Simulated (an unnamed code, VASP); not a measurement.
# SnSeO: VASP beside the unnamed code

Wanted: the spread between two codes on one cell, functional and k mesh. Of the first pair: The structure shown is the start of the unnamed-code relaxation below; VASP solves that cell, so the two are compared at the walk's first step.

Main program and level: unnamed code; plane waves, with VASP 6.6.1 beside it; PBE.

### Step 1. Starting point

The cell holds 3 atoms: 1 Sn, 1 O and 1 Se. Cell: a = 3.383 Å, b = 3.383 Å, c = 32.700 Å, α = 90.0°, β = 90.0°, γ = 120.0°. Vacuum lies along c.

### Step 2. The unnamed code: relaxation, PBE

The unnamed code runs on its PAW soft_1 files.

The two programs are compared at the cell with which this relaxation starts, whose forces are those of its first step.

input.yaml

```yaml
crystal:
  lattice:
    - [3.38347589, 0.0, 0.0]
    - [-1.691737945, 2.9301760738, 0.0]
    - [0.0, 0.0, 32.7]
  atoms:
    - { symbol: Sn, position: [0.0, 0.0, 0.5] }
    - { symbol: O, position: [0.3333333333, 0.6666666667, 0.5420438814] }
    - { symbol: Se, position: [0.6666666667, 0.3333333333, 0.4579561186] }
  periodic: [true, true, false]
kpoints:
  mp_grid: { grid: [9, 9, 1] }
hamiltonian:
  xc: pbe
  pseudopotentials: { kind: paw, paw: { folder: soft_1 } }
scf:
  occupations: { method: fermi_dirac, width: 0.02 }
relax:
  f_tol: 0.01
  max_steps: 100
  cell: {}
```

Launch:

```bash
> dft run input.yaml --threads 4 --pin off --max-ram 17510MiB --backend cpu --events-out ev --progress --plain --runs-dir out
```

Numbers of over 12 decimals in the logs are rounded to 6 here.

The log of the run:

```text
Engine: dft, aarch64-unknown-linux-gnu
Pseudopotentials: kind: paw
Pseudopotential: Sn, paw, valence charge 14, recommended cutoff 420 eV (normal), soft_1/Sn.paw
Pseudopotential: O, paw, valence charge 6, recommended cutoff 420 eV (normal), soft_1/O.paw
Pseudopotential: Se, paw, valence charge 16, recommended cutoff 420 eV (normal), soft_1/Se.paw
Functional definition: PBE
  parameter kappa = 0.804
  parameter beta = 0.066725
  exchange = pbe_x(kappa = kappa, mu = beta*pi^2/3)
  correlation = pbe_c(beta = beta)
Crystal: 3 atoms, lattice volume = 324.194 Å³
Basis set: ecut = 420 eV, 6349 PW (Γ), exchange–correlation on 48×48×450 points (8 copies of the dense FFT grid, shifted against one another)
Bands: 22, of which v1, the nominal top of the filled ones, is band 18 counted from 1 (17 counted from 0)
Symmetry: 6 space group operations
Space group: P3m1 (ITA 156), of the structure as read, at distance tolerance 6.9e-5 Å
k-points: 12 of 81 (time reversal used)
Non-local potential: Sn, projectors of the file, l = 0: 2, l = 1: 2, l = 2: 2, l = 3: 1
Non-local potential: O, projectors of the file, l = 0: 2, l = 1: 2, l = 2: 1
Non-local potential: Se, projectors of the file, l = 0: 2, l = 1: 2, l = 2: 3, l = 3: 1
PAW form: soft (Blöchl's): semilocal exchange-correlation on the pseudo side does not see the compensation charge
PAW one-centre angular grid: Sn, 590 points (default); XC on 64 Gauss nodes
PAW one-centre angular grid: O, 110 points (default); XC on 64 Gauss nodes
PAW one-centre angular grid: Se, 590 points (default); XC on 64 Gauss nodes
Initial density: superposition of atomic densities (neutral atoms: chi_scale 0, normalization atom)
Initial wavefunctions: pseudopotential atomic-orbital guess
Functional: x = pbe(κ = 0.804, μ = 0.219515), c = pbe(β = 0.066725)
SCF iter   1: F=—  HF=-12060.731347 eV  |F-HF|=—  |Δ(HF+E_count)|=         —  Δρ=4.68e-2  dr2=1.35e1  ethr=3.10e-3  ⟨swp⟩=14.8  Hψ=2177  notcnv=0
preconditioner: auto → Resta (q_TF=auto, 1.892 Å⁻¹)  ε∞=1.4  [insulator: Δε(μ)=1.533 eV  Ē_g=17.169 eV  σ=0.020 eV  W_gap=1.00  n_scr=18 (ndim 8)  ℏωp=10.5 eV  f_vac=0.806  D(μ)=0.00/eV (n_scr^D=0)  ε∞_Penn≈1.4  vacuum switching on, ρ_ref=2.1e-2 e/Å³]
SCF iter   2: F=—  HF=-12069.486460 eV  |F-HF|=—  |Δ(HF+E_count)|=    8.76e0  Δρ=1.39e-1  dr2=3.17e2  ethr=3.10e-3  ⟨swp⟩=8.5  Hψ=976  notcnv=0  defer=4  recentre
preconditioner: auto → LDOS  [insulator: Δε(μ)=0.130 eV  Ē_g=8.378 eV  σ=0.020 eV  W_gap=0.92  n_scr=18 (ndim 8)  ℏωp=7.9 eV  f_vac=0.811  D(μ)=0.90/eV (n_scr^D=6)  ε∞_Penn≈1.9  β→1.0]
SCF iter   3: F=—  HF=-12059.531089 eV  |F-HF|=—  |Δ(HF+E_count)|=    9.96e0  Δρ=3.08e-2  dr2=7.29e0  ethr=3.10e-3  ⟨swp⟩=5.1  Hψ=830  notcnv=0
SCF iter   4: F=—  HF=-12058.540947 eV  |F-HF|=—  |Δ(HF+E_count)|=   9.90e-1  Δρ=8.28e-3  dr2=7.26e-1  ethr=3.10e-3  ⟨swp⟩=4.2  Hψ=585  notcnv=0
SCF iter   5: F=—  HF=-12058.446735 eV  |F-HF|=—  |Δ(HF+E_count)|=   9.42e-2  Δρ=3.62e-3  dr2=8.75e-2  ethr=2.02e-3  ⟨swp⟩=3.6  Hψ=499  notcnv=0
SCF iter   6: F=—  HF=-12058.433717 eV  |F-HF|=—  |Δ(HF+E_count)|=   1.30e-2  Δρ=1.07e-3  dr2=2.95e-2  ethr=2.43e-4  ⟨swp⟩=4.8  Hψ=696  notcnv=0
SCF iter   7: F=—  HF=-12058.430547 eV  |F-HF|=—  |Δ(HF+E_count)|=   3.17e-3  Δρ=8.41e-4  dr2=1.88e-2  ethr=8.20e-5  ⟨swp⟩=4.4  Hψ=470  notcnv=0
SCF iter   8: F=—  HF=-12058.428398 eV  |F-HF|=—  |Δ(HF+E_count)|=   2.15e-3  Δρ=4.67e-4  dr2=5.30e-3  ethr=5.23e-5  ⟨swp⟩=4.7  Hψ=429  notcnv=0  defer=2
SCF iter   9: F=—  HF=-12058.428009 eV  |F-HF|=—  |Δ(HF+E_count)|=   3.89e-4  Δρ=2.53e-4  dr2=1.85e-3  ethr=1.47e-5  ⟨swp⟩=3.8  Hψ=407  notcnv=0
SCF iter  10: F=—  HF=-12058.427937 eV  |F-HF|=—  |Δ(HF+E_count)|=   7.19e-5  Δρ=9.93e-5  dr2=1.25e-4  ethr=5.15e-6  ⟨swp⟩=5.5  Hψ=576  notcnv=0
SCF iter  11: F=—  HF=-12058.427925 eV  |F-HF|=—  |Δ(HF+E_count)|=   1.15e-5  Δρ=1.76e-5  dr2=9.37e-7  ethr=3.46e-7  ⟨swp⟩=3.8  Hψ=555  notcnv=0
SCF iter  12: F=—  HF=-12058.427853 eV  |F-HF|=—  |Δ(HF+E_count)|=   7.29e-5  Δρ=2.16e-5  dr2=2.01e-6  ethr=2.60e-9  ⟨swp⟩=4.2  Hψ=733  notcnv=0
SCF iter  13: F=—  HF=-12058.427852 eV  |F-HF|=—  |Δ(HF+E_count)|=   2.26e-7  Δρ=5.06e-6  dr2=4.05e-7  ethr=2.60e-9  ⟨swp⟩=3.5  Hψ=559  notcnv=0
SCF iter  14: F=-12058.427852 eV  HF=-12058.427852 eV  |F-HF|=1.42e-8  |Δ(HF+E_count)|=   7.30e-8  Δρ=1.24e-6  dr2=1.50e-8  ethr=2.78e-10  ⟨swp⟩=7.9  Hψ=1273  notcnv=0
SCF 1 converged in 14 iterations: F = -12058.427852 eV  dr2 = 1.50e-8
  greatest PAW one-centre occupation: 1.000 electrons in one spin orbital (limit 2), on the Se atom at site 2 (counted from 0), in its partial waves of l = 2
relax step   1: F+E_penalty+E_count = -12058.42785224 eV  Δ(F+E_penalty+E_count) = +0.000e0 eV  max|allowed force component| = 8.940e0 eV/Å  Δτ_max = 0.0000 Å  P = +12.587 N/m  Ω = 324.194 Å³  fix = [c, alpha, beta]  reactions: c +0.000 N/m  (14 SCF iters, dr2 threshold 1.00e-7 eV, accepted)
[...]
relax step   6: F+E_penalty+E_count = -12060.21906921 eV  Δ(F+E_penalty+E_count) = -5.575e-5 eV  max|allowed force component| = 7.833e-4 eV/Å  Δτ_max = 0.0026 Å  P = -0.000 N/m  Ω = 355.482 Å³  energy of the carried Pulay correction = -4.467e-3 eV  fix = [c, alpha, beta]  reactions: c -0.000 N/m  (5 SCF iters, dr2 threshold 1.21e-7 eV, accepted)
[...]
relax step   7: F+E_penalty+E_count = -12060.22645277 eV  Δ(F+E_penalty+E_count) = -7.384e-3 eV  max|allowed force component| = 7.253e-4 eV/Å  Δτ_max = 0.0000 Å  P = +0.123 N/m  Ω = 355.482 Å³  fix = [c, alpha, beta]  reactions: c +0.000 N/m  stress off target by 1.23e-1 N/m on what of the cell is left free  SCF on the basis re-selected at this cell (its energy is not comparable with the rows above)  (9 SCF iters)
[...]
relax step   8: F+E_penalty+E_count = -12060.22646108 eV  Δ(F+E_penalty+E_count) = -8.306e-6 eV  max|allowed force component| = 4.025e-3 eV/Å  Δτ_max = 0.0015 Å  P = +0.013 N/m  Ω = 356.235 Å³  energy of the carried Pulay correction = -9.220e-5 eV  fix = [c, alpha, beta]  reactions: c +0.000 N/m  (6 SCF iters, dr2 threshold 2.32e-8 eV, accepted)
[...]
relax step   9: F+E_penalty+E_count = -12060.22655526 eV  Δ(F+E_penalty+E_count) = -9.418e-5 eV  max|allowed force component| = 3.989e-3 eV/Å  Δτ_max = 0.0000 Å  P = +0.014 N/m  Ω = 356.235 Å³  fix = [c, alpha, beta]  reactions: c +0.000 N/m  stress off target by 1.38e-2 N/m on what of the cell is left free  SCF on the basis re-selected at this cell (its energy is not comparable with the rows above)  (7 SCF iters)
basis re-selected at this cell: Δ(F+E_penalty+E_count) = -9.418e-5 eV, ΔP = +0.001 N/m vs the last step (what re-selecting the basis moved, of the pressure what is left beyond the Pulay correction that the steps carried, after the strain that the cell walked since its last selection, with what the two solves' SCF thresholds leave and, on support functions, any second-order correction that the steps lacked; it is no m [...]
SCF converged after 7 iterations
Free energy (F): -12060.226555 eV
Harris-Foulkes:  -12060.226555 eV  (|F-HF|=8.81e-9)
Internal energy: -12060.225858 eV  (E = F + TS)
E sigma→0 (E₀):  -12060.226207 eV
Entropy (-TS):   -0.000697 eV (-0.232 meV/atom)
Fermi energy:    -5.389531 eV
--- Per-component energies (eV) ---
  E_band       = -990.579556
  E_kinetic    = 445.951830
  E_local      = -77884.963716  (includes V_loc(G=0)·N_el)
  E_nonlocal   = -157.649858
  E_hartree    = 38711.894526
  E_xc         = -281.341717
  E_vxc        = -260.534087  (∫ρ·V_xc dr)
  E_paw        = -6663.796480  (= ΣΔE_a)
  E_vpaw       = -557.173421  (= ΣTr[D̂ρ^β])
  E_aug_tail   = 0.000613  (compensation charges beyond the density's cutoff)
  E_ewald      = 33769.678944
  E_smearing   = -0.000697  (= −TS)
  E_closure    = -0.000000  (closes the sum)
  Σ components = -12060.226555   (vs F -12060.226555, Δ=0.00e0)
--- Forces (eV/Å), atoms counted from 1 ---
  atom   1  Sn     0.00000000     0.00000000     0.00398851
  atom   2  O      0.00000000    -0.00000000    -0.00372839
  atom   3  Se     0.00000000     0.00000000    -0.00026029
  max |Σ_I F_I| component: 1.71e-7 eV/Å
--- 2D stress c σ (N/m, compression-positive) ---
        0.013758       0.000000       0.000000
        0.000000       0.013758       0.000000
        0.000000       0.000000       0.000000
  P = ½ c Tr σ = 0.0138 N/m
--- Relaxed structure (7 steps of the walk, 7 accepted, 2 SCFs on fresh bases) ---
  F+E_penalty+E_count = -12060.22655526 eV   max|allowed force component| = 3.989e-3 eV/Å   (the final SCF, on the basis selected at the relaxed cell)
  cell:  # Å, volume = 356.2350 Å³
    - [3.546738, 0.0, 0]
    - [-1.773369, 3.071565, 0]
    - [0, 0, 32.7]
  atoms:
    - { symbol: Sn, position: [5.650912059430112e-18, 0, 0.507900] }
    - { symbol: O, position: [0.333333, 0.666667, 0.535727] }
    - { symbol: Se, position: [0.666667, 0.333333, 0.456373] }
```

Run time: 18 s. Hardware: 4 threads of Arm Neoverse V2, shared host; peak memory 0.61 GiB.

The column dr2 measures how far the density is from self-consistency, as an energy; F and HF (Harris–Foulkes) agree once it is small.

### Step 3. VASP: single point, PBE, start cell, pair 1

The same cell, functional, mesh and smearing now go to VASP, with its own data sets.

Lines of VASP's logs that name or quote its potential files are left out.

INCAR

```
SYSTEM = SnSeO
PREC = Accurate
ENCUT = 520
EDIFF = 1E-06
NELM = 120
ISMEAR = -1
SIGMA = 0.02
LREAL = .FALSE.
ALGO = Normal
GGA = PE
NBANDS = 19
LORBIT = 11
LWAVE = .FALSE.
LCHARG = .FALSE.
ISIF = 2
LDIPOL = .TRUE.
IDIPOL = 3
DIPOL = 0.5 0.5 0.5
LVHAR = .TRUE.
LASPH = .TRUE.
GGA_COMPAT = .FALSE.
NELMDL = -8
```

POSCAR

```
SnSeO
1.0
    3.3834760000      0.0000000000      0.0000000000
   -1.6917380000      2.9301760000      0.0000000000
    0.0000000000      0.0000000000     32.7000000000
Sn O Se
1 1 1
Direct
    0.0000000000      0.0000000000      0.5000000000
    0.3333333333      0.6666666667      0.5420438838
    0.6666666667      0.3333333333      0.4579561162
```

KPOINTS

```
Automatic mesh
0
Gamma
9 9 1
0 0 0
```

The projector-augmented-wave data sets are Sn_d, O and Se (PBE family, release 64).

Launch:

```bash
> mpirun -np 1 vasp_std
```

The log of the run:

```text
[banner, memory and clock lines left out]
running    1 mpi-ranks, on    1 nodes
 distrk:  each k-point on    1 cores,    1 groups
 distr:  one band on    1 cores,    1 groups

 POSCAR found type information on POSCAR SnO Se
 POSCAR found :  3 types and       3 ions
 LDA part: xc-table for (Slater+PW92), standard interpolation
 POSCAR, INCAR and KPOINTS ok, starting setup
 FFT: planning ... GRIDC
 FFT: planning ... GRID_SOFT
 FFT: planning ... GRID
 WAVECAR not read
 entering main loop
       N       E                     dE             d eps       ncg     rms          rms(c)
DAV:   1     0.211574898463E+03    0.21157E+03   -0.11133E+04   552   0.106E+03
DAV:   2     0.162987594867E+02   -0.19528E+03   -0.18852E+03   645   0.236E+02
DAV:   3    -0.138971946566E+02   -0.30196E+02   -0.30092E+02   554   0.111E+02
DAV:   4    -0.147414922701E+02   -0.84430E+00   -0.84342E+00   620   0.225E+01
DAV:   5    -0.147569475170E+02   -0.15455E-01   -0.15453E-01   633   0.332E+00
DAV:   6    -0.147575219378E+02   -0.57442E-03   -0.57441E-03   643   0.582E-01
DAV:   7    -0.147575588879E+02   -0.36950E-04   -0.36950E-04   676   0.121E-01
DAV:   8    -0.147575590776E+02   -0.18970E-06   -0.18956E-06   585   0.904E-03    0.102E+01
DAV:   9    -0.130441223313E+02    0.17134E+01   -0.28378E+01   625   0.459E+01    0.769E+00
DAV:  10    -0.124754613345E+02    0.56866E+00   -0.63867E+00   581   0.110E+01    0.327E+00
DAV:  11    -0.124192273812E+02    0.56234E-01   -0.11150E+00   585   0.679E+00    0.114E+00
DAV:  12    -0.124086378139E+02    0.10590E-01   -0.14513E-01   638   0.254E+00    0.389E-01
DAV:  13    -0.124090844220E+02   -0.44661E-03   -0.88908E-03   572   0.906E-01    0.153E-01
DAV:  14    -0.124101312739E+02   -0.10469E-02   -0.17169E-03   574   0.252E-01    0.605E-02
DAV:  15    -0.124102197908E+02   -0.88517E-04   -0.20835E-04   589   0.120E-01    0.327E-02
DAV:  16    -0.124107417843E+02   -0.52199E-03   -0.23691E-04   552   0.705E-02    0.324E-02
DAV:  17    -0.124108051286E+02   -0.63344E-04   -0.83400E-05   596   0.461E-02    0.800E-03
DAV:  18    -0.124111101120E+02   -0.30498E-03   -0.11840E-04   491   0.497E-02    0.994E-03
DAV:  19    -0.124111365359E+02   -0.26424E-04   -0.66311E-06   566   0.244E-02    0.370E-03
DAV:  20    -0.124111705091E+02   -0.33973E-04   -0.13184E-06   435   0.795E-03    0.211E-03
DAV:  21    -0.124112085195E+02   -0.38010E-04   -0.15710E-06   443   0.533E-03    0.924E-04
DAV:  22    -0.124112157200E+02   -0.72005E-05   -0.21028E-07   468   0.275E-03    0.709E-04
DAV:  23    -0.124112207188E+02   -0.49988E-05   -0.17576E-07   436   0.296E-03    0.423E-04
DAV:  24    -0.124112216703E+02   -0.95149E-06   -0.23030E-08   486   0.156E-03
   1 F= -.12411222E+02 E0= -.12411222E+02  d E =-.399925E-11
```

Hardware: 1 MPI rank of Intel Xeon Platinum 8259CL at 2.50GHz (Skylake/Cascade Lake), shared host.

(Part 1 of 2 ends here.)

[Lines on the potential files, build, host, timing and source positions are cut from VASP's logs without a mark.]

[Logs are printed without paths, hosts, clocks, repeated set-up lines and the standing remarks that a program may print on its own settings, such as how far it seeks lower states.]

[Hosts, paths, dates, database ids (printed as entryN), source tags and the programs' standing remarks are cut or masked in the printed files.]

[VASP runs that did not converge can be left out without a line of their own.]
